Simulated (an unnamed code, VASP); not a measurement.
# Cross-check of TaAl (TaAl in the B2 ordering) between VASP and the unnamed code

Wanted: the spread between two codes on one cell, functional and k mesh. The cell is generated by rule, not measured, and may not be a known phase. The cell is taken from a series of runs on this material, whose earlier steps may have relaxed, scaled, displaced or heated it; both programs get it as it stands.

Program: the unnamed code. Level of theory: plane waves, with VASP 6.6.1 beside it; PBEsol. Results are calculated unless marked as measured.

The structure was built from a prototype and need not be the compound's stable phase.

### 1. Starting point

It takes space group Pm-3m (No. 221, cubic). Conventional cell: a = 3.263 Å, b = 3.263 Å, c = 3.263 Å, α = 90.00°, β = 90.00°, γ = 90.00°. Al has 8 Ta at 2.83 Å nearest. Nearest to Ta lie 8 Al at 2.83 Å. Farther neighbours are not listed.

### 2. VASP: single point, PBEsol

A single point takes one fixed geometry, so differences don't come from the geometry; what else differs is listed under the comparison.

Lines of VASP's logs that name or quote its potential files are left out.

File INCAR:

```
SYSTEM = TaAl
PREC = Accurate
ENCUT = 500
EDIFF = 1E-06
NELM = 120
ISMEAR = 0
SIGMA = 0.1
LREAL = .FALSE.
ALGO = Normal
GGA = PS
NBANDS = 13
LASPH = .TRUE.
LORBIT = 11
LWAVE = .FALSE.
LCHARG = .FALSE.
ISIF = 2
GGA_COMPAT = .FALSE.
```

File POSCAR:

```
TaAl
1.0
    3.2629400000      0.0000000000      0.0000000000
    0.0000000000      3.2629400000      0.0000000000
    0.0000000000      0.0000000000      3.2629400000
Al Ta
1 1
Direct
    0.0000000000      0.0000000000      0.0000000000
    0.5000000000      0.5000000000      0.5000000000
```

File KPOINTS:

```
Automatic mesh
0
Gamma
6 6 6
0 0 0
```

The projector-augmented-wave data sets are Al and Ta_pv (PBE family, release 64).

Started as:

```bash
$ mpirun -np 1 vasp_std
```

Numbers of over 12 decimals in the logs are rounded to 6 here.

The program printed:

```text
[banner, memory and clock lines left out]
running    1 mpi-ranks, on    1 nodes
 distrk:  each k-point on    1 cores,    1 groups
 distr:  one band on    1 cores,    1 groups

 POSCAR found type information on POSCAR AlTa
 POSCAR found :  2 types and       2 ions
|                                                                             |
|               ----> ADVICE to this user running VASP <----                  |
|                                                                             |
|     You enforced a specific xc type in the INCAR file but a different       |
|     [... a line on the potential file left out ...]
|     I HOPE YOU KNOW WHAT YOU ARE DOING!                                     |
|                                                                             |

 LDA part: xc-table for (Slater+PW92), standard interpolation
 POSCAR, INCAR and KPOINTS ok, starting setup
 FFT: planning ... GRIDC
 FFT: planning ... GRID_SOFT
 FFT: planning ... GRID
 WAVECAR not read
 entering main loop
       N       E                     dE             d eps       ncg     rms          rms(c)
DAV:   1     0.648016383477E+02    0.64802E+02   -0.72284E+03   520   0.947E+02
DAV:   2    -0.156123402037E+02   -0.80414E+02   -0.77521E+02   595   0.243E+02
DAV:   3    -0.172142447455E+02   -0.16019E+01   -0.15769E+01   670   0.314E+01
DAV:   4    -0.172294965590E+02   -0.15252E-01   -0.15248E-01   573   0.337E+00
DAV:   5    -0.172297462694E+02   -0.24971E-03   -0.24970E-03   690   0.436E-01    0.122E+01
DAV:   6    -0.164906116800E+02    0.73913E+00   -0.11396E+00   555   0.937E+00    0.493E+00
DAV:   7    -0.164086791550E+02    0.81933E-01   -0.19990E-01   595   0.376E+00    0.120E+00
DAV:   8    -0.163973442967E+02    0.11335E-01   -0.15805E-02   560   0.759E-01    0.287E-01
DAV:   9    -0.163969397192E+02    0.40458E-03   -0.13979E-03   590   0.343E-01    0.120E-01
DAV:  10    -0.163968950622E+02    0.44657E-04   -0.16616E-04   605   0.120E-01    0.288E-02
DAV:  11    -0.163968957132E+02   -0.65096E-06   -0.52555E-06   597   0.194E-02
   1 F= -.16396896E+02 E0= -.16393503E+02  d E =-.678523E-02
```

Parts of OUTCAR (step 2):

```text
ion  position               nearest neighbor table
   1  0.000  0.000  0.000-   2 2.83   2 2.83   2 2.83   2 2.83   2 2.83   2 2.83   2 2.83   2 2.83

  LATTYP: Found a simple cubic cell.
 ALAT       =     3.2629400000

 Subroutine GETGRP returns: Found 48 space group operations
 (whereof 48 operations were pure point group operations)

The static configuration has the point symmetry O_h .

 Found     20 irreducible k-points:

   k-points           NKPTS =     20   k-points in BZ     NKDIM =     20   number of bands    NBANDS=     13

   dimension x,y,z NGX =    24 NGY =   24 NGZ =   24
   dimension x,y,z NGXF=    48 NGYF=   48 NGZF=   48

   ENCUT  =  500.0 eV  36.75 Ry    6.06 a.u.   5.95  5.95  5.95*2*pi/ulx,y,z

   NELECT =      14.0000    total number of electrons

 k-points in reciprocal lattice and weights: Automatic mesh
   0.00000000  0.00000000  0.00000000       0.005
   0.16666667  0.00000000  0.00000000       0.028
   0.33333333  0.00000000  0.00000000       0.028
   0.50000000  0.00000000  0.00000000       0.014
   0.16666667  0.16666667  0.00000000       0.056
   0.33333333  0.16666667  0.00000000       0.111
   0.50000000  0.16666667  0.00000000       0.056
   0.33333333  0.33333333  0.00000000       0.056
   0.50000000  0.33333333  0.00000000       0.056
[...]
0.50000000  0.50000000  0.33333333       0.028
   0.50000000  0.50000000  0.50000000       0.005

 average (electrostatic) potential at core
       1 -72.9069       2 -35.8484

 E-fermi :   6.7199

 k-point     1 :       0.0000    0.0000    0.0000
  band No.  band energies     occupation
    ...
      2     -27.6445      2.00000
      3     -27.6445      2.00000
      4      -3.1085      2.00000
      5       4.2809      2.00000
      6       4.2809      2.00000
      7       9.1138      0.00000
      8       9.1138      0.00000
      9       9.1138      0.00000
     10      10.7405      0.00000
     11      10.7405      0.00000
    ...

 k-point     2 :       0.1667    0.0000    0.0000
  band No.  band energies     occupation
    ...
      2     -27.6392      2.00000
      3     -27.6392      2.00000
      4      -2.6237      2.00000
      5       4.1635      2.00000
      6       4.4950      2.00000
      7       7.9514      0.00000
      8       7.9514      0.00000
      9       9.2127      0.00000
     10       9.7101      0.00000
     11      12.1617      0.00000
    ...

 k-point     3 :       0.3333    0.0000    0.0000
  band No.  band energies     occupation
    ...
      2     -27.6287      2.00000
      3     -27.6287      2.00000
      4      -1.2765      2.00000
      5       2.8709      2.00000
      6       4.9979      2.00000
      7       6.7868      0.34353
      8       6.7868      0.34353
      9       9.4221      0.00000
     10       9.9121      0.00000
     11      13.4769      0.00000
    ...

  Total       -1.8899631     -1.8899631     -1.8899631     -0.0000000     -0.0000000      0.0000000
  in kB      -87.1638974    -87.1638974    -87.1638974     -0.0000000     -0.0000000      0.0000000
  external PRESSURE =     -87.1638974 kB  Pullay stress =       0.0000000 kB

  energy-cutoff  :      500.00
  volume of cell :       34.74
      direct lattice vectors                 reciprocal lattice vectors
     3.262940000  0.000000000  0.000000000     0.306472077  0.000000000  0.000000000
     0.000000000  3.262940000  0.000000000     0.000000000  0.306472077  0.000000000
     0.000000000  0.000000000  3.262940000     0.000000000  0.000000000  0.306472077

 POSITION                                       TOTAL-FORCE (eV/Angst)
 -----------------------------------------------------------------------------------
      0.00000      0.00000      0.00000         0.000000      0.000000      0.000000
      1.63147      1.63147      1.63147         0.000000      0.000000      0.000000
 -----------------------------------------------------------------------------------
    total drift:                                0.000000     -0.000000     -0.000000

  FREE ENERGIE OF THE ION-ELECTRON SYSTEM (eV)
  ---------------------------------------------------
  free  energy   TOTEN  =       -16.3968957132 eV

  energy  without entropy=      -16.3901104852  energy(sigma->0) =      -16.39350310

 total charge
# of ion       s       p       d       tot
------------------------------------------
    1        0.406   0.406   0.000   0.812
    2        0.326   6.122   2.348   8.795
--------------------------------------------------
tot          0.732   6.527   2.348   9.607

[... 3 further parts left out ...]
```

The k-mesh is coarse for a metal.

The run ends at a pressure of -8.72 GPa.

### 3. The unnamed code: single point, PBEsol

The unnamed code runs on its default PAW (the set named soft_2) files.

The same cell, functional, mesh and smearing now go to the unnamed code, which takes its cutoff from its data sets.

File input.yaml:

```yaml
crystal:
  lattice:
    - [3.26294, 0.0, 0.0]
    - [0.0, 3.26294, 0.0]
    - [0.0, 0.0, 3.26294]
  atoms:
    - { symbol: Al, position: [0.0, 0.0, 0.0] }
    - { symbol: Ta, position: [0.5, 0.5, 0.5] }
kpoints:
  mp_grid: { grid: [6, 6, 6] }
hamiltonian:
  xc: pbesol
scf:
  occupations: { method: gaussian, width: 0.1 }
output:
  forces: true
  stress: true
  eigenvalues: true
```

Started as:

```bash
$ dft run input.yaml --threads 4 --pin off --max-ram 8192MiB --backend cpu --events-out ev --progress --plain --runs-dir out
```

The program printed:

```text
Engine: dft, aarch64-unknown-linux-gnu
Pseudopotentials: kind: paw
Pseudopotential: Al, paw, valence charge 3, recommended cutoff 420 eV (normal), Al.paw
Pseudopotential: Ta, paw, valence charge 13, recommended cutoff 420 eV (normal), Ta.paw
Functional definition: PBEsol
  exchange = pbesol_x
  correlation = pbesol_c
Crystal: 2 atoms, lattice volume = 34.740 Å³
Basis set: ecut = 420 eV, 691 PW (Γ), exchange–correlation on 48×48×48 points (8 copies of the dense FFT grid, shifted against one another)
Bands: 12, of which v1, the nominal top of the filled ones, is band 8 counted from 1 (7 counted from 0)
Symmetry: 48 space group operations
Space group: Pm-3m (ITA 221), of the structure as read, at distance tolerance 3.3e-5 Å
k-points: 20 of 216
Non-local potential: Al, projectors of the file, l = 0: 2, l = 1: 2, l = 2: 1
Non-local potential: Ta, projectors of the file, l = 0: 3, l = 1: 2, l = 2: 2, l = 3: 1
PAW form: soft (Blöchl's): semilocal exchange-correlation on the pseudo side does not see the compensation charge
PAW frozen core: Al, regenerated for the run's functional, and the local potential with it (the file was generated under x = pbe(κ = 0.804, μ = 0.219515), c = pbe(β = 0.066725))
PAW frozen core: Ta, regenerated for the run's functional, and the local potential with it (the file was generated under x = pbe(κ = 0.804, μ = 0.219515), c = pbe(β = 0.066725))
PAW one-centre angular grid: Al, 110 points (default); XC on 64 Gauss nodes
PAW one-centre angular grid: Ta, 590 points (default); XC on 64 Gauss nodes
Initial density: superposition of atomic densities (neutral atoms: chi_scale 0, normalization atom), corrected by the library's trained network
Initial wavefunctions: pseudopotential atomic-orbital guess
Functional: x = pbesol(κ = 0.804, μ = 0.123457), c = pbesol(β = 0.046)
SCF iter   1: F=—  HF=-10330.812471 eV  |F-HF|=—  |Δ(HF+E_count)|=         —  Δρ=7.48e-3  dr2=4.32e-2  ethr=1.77e-3  ⟨swp⟩=5.0  Hψ=1382  notcnv=0
preconditioner: auto → none  [insulator: Δε(μ)=0.185 eV  Ē_g=6.058 eV  σ=0.100 eV  W_gap=0.76  n_scr=6 (ndim 8)  ℏωp=17.8 eV  f_vac=0.000  D(μ)=1.57/eV (n_scr^D=18)  ε∞_Penn≈9.7]
SCF iter   2: F=—  HF=-10330.800645 eV  |F-HF|=—  |Δ(HF+E_count)|=   1.18e-2  Δρ=3.03e-3  dr2=4.61e-3  ethr=2.70e-4  ⟨swp⟩=2.2  Hψ=514  notcnv=0  defer=2
SCF iter   3: F=—  HF=-10330.799023 eV  |F-HF|=—  |Δ(HF+E_count)|=   1.62e-3  Δρ=8.52e-4  dr2=1.27e-4  ethr=2.88e-5  ⟨swp⟩=2.5  Hψ=362  notcnv=0  defer=2
SCF iter   4: F=—  HF=-10330.799014 eV  |F-HF|=—  |Δ(HF+E_count)|=   8.89e-6  Δρ=1.57e-4  dr2=3.66e-6  ethr=7.92e-7  ⟨swp⟩=2.5  Hψ=394  notcnv=0  defer=2
SCF iter   5: F=—  HF=-10330.799040 eV  |F-HF|=—  |Δ(HF+E_count)|=   2.65e-5  Δρ=1.97e-5  dr2=2.99e-7  ethr=2.29e-8  ⟨swp⟩=2.0  Hψ=314  notcnv=0  defer=2
SCF iter   6: F=-10330.799040 eV  HF=-10330.799040 eV  |F-HF|=4.82e-9  |Δ(HF+E_count)|=   9.57e-8  Δρ=2.95e-6  dr2=6.19e-9  ethr=6.25e-10  ⟨swp⟩=5.8  Hψ=992  notcnv=0
SCF 1 converged in 6 iterations: F = -10330.799040 eV  dr2 = 6.19e-9
  greatest PAW one-centre occupation: 1.000 electrons in one spin orbital (limit 2), on the Ta atom at site 1 (counted from 0), in its partial waves of l = 0
SCF converged after 6 iterations
Free energy (F): -10330.799040 eV
Harris-Foulkes:  -10330.799040 eV  (|F-HF|=4.82e-9)
Internal energy: -10330.792327 eV  (E = F + TS)
E sigma→0 (E₀):  -10330.795684 eV
Entropy (-TS):   -0.006713 eV (-3.356 meV/atom)
Fermi energy:    13.519324 eV
--- Per-component energies (eV) ---
  E_band       = -152.096674
  E_kinetic    = 387.719368
  E_local      = -805.263924  (includes V_loc(G=0)·N_el)
  E_nonlocal   = 27.416781
  E_hartree    = 294.282070
  E_xc         = -255.648694
  E_vxc        = -232.001682  (∫ρ·V_xc dr)
  E_paw        = -8727.118275  (= ΣΔE_a)
  E_vpaw       = -118.533591  (= ΣTr[D̂ρ^β])
  E_aug_tail   = 0.000134  (compensation charges beyond the density's cutoff)
  E_ewald      = -1252.412572
  E_core_change = 0.232785  (= ΣΔE_core)
  E_smearing   = -0.006713  (= −TS)
  E_closure    = 0.000000  (closes the sum)
  Σ components = -10330.799040   (vs F -10330.799040, Δ=0.00e0)
--- Forces (eV/Å), atoms counted from 1 ---
  atom   1  Al    -0.00000000     0.00000000     0.00000000
  atom   2  Ta     0.00000000    -0.00000000    -0.00000000
  max |Σ_I F_I| component: 3.68e-29 eV/Å
--- Stress (GPa, compression-positive) ---
       -8.817755      -0.000000       0.000000
       -0.000000      -8.817755       0.000000
        0.000000       0.000000      -8.817755
  P = ⅓ Tr σ = -8.8178 GPa (-88.178 kbar)
--- Band table (eV; the first three rows and the last of 20) ---
  k-point 0: bands = [... 4 lower, 3.7001, 11.0792, 11.0792, 15.9158, 15.9158, 15.9158, 17.5228, 17.5228]
  k-point 1: bands = [... 4 lower, 4.1832, 10.9614, 11.2934, 14.7505, 14.7505, 16.0152, 16.4993, 18.9430]
  k-point 2: bands = [... 4 lower, 5.5269, 9.6685, 11.7964, 13.5859, 13.5859, 16.2259, 16.7075, 20.2195]
  k-point 19: bands = [... 4 lower, 9.5169, 9.5169, 9.5169, 13.4216, 16.5796, 16.5796, 16.5796, 17.9957]
```

It took 0.39 s on 4 threads of Arm Neoverse V2, shared host; peak memory 0.27 GiB.

In the SCF lines HF is the Harris–Foulkes energy and dr2 the Hartree energy of the density residual, in eV; the loop may stop once dr2 is under the threshold and the program's other checks hold. Hψ counts applications of the Hamiltonian.

The run ends at a pressure of -8.82 GPa.

### 4. Differences

Known differences besides the potentials themselves: the data sets hold 16 valence electrons in the unnamed code (on its default PAW (the set named soft_2) files) and 14 in VASP; the cutoff is 420 eV in the unnamed code and 500 eV in VASP; the unnamed code makes its cores anew for this functional, VASP keeps those of its PBE data sets. Total energies have different zeros and are not compared.

Both answers:

```
      quantity  unnamed  VASP  difference
pressure (GPa)   -8.82  -8.72       -0.10
```

### 5. What came out

```
difference in pressure (single point, PBEsol) : -0.10 GPa
```

The difference in pressure is -0.10 GPa (single point, PBEsol), within the 1 GPa picked in this series as the mark of a large difference. The data sets hold unlike numbers of valence electrons (16 in the unnamed code and 14 in VASP), so part of the differences may come from the potentials. How closely two codes agree says nothing of how well the functional describes the real material.

[Lines on the potential files, build, host, timing and source positions are cut from VASP's logs without a mark.]

[Logs are printed without paths, hosts, clocks, repeated set-up lines and the standing remarks that a program may print on its own settings, such as how far it seeks lower states.]

[Hosts, paths, dates, database ids (printed as entryN), source tags and the programs' standing remarks are cut or masked in the printed files.]

[VASP runs that did not converge can be left out without a line of their own.]
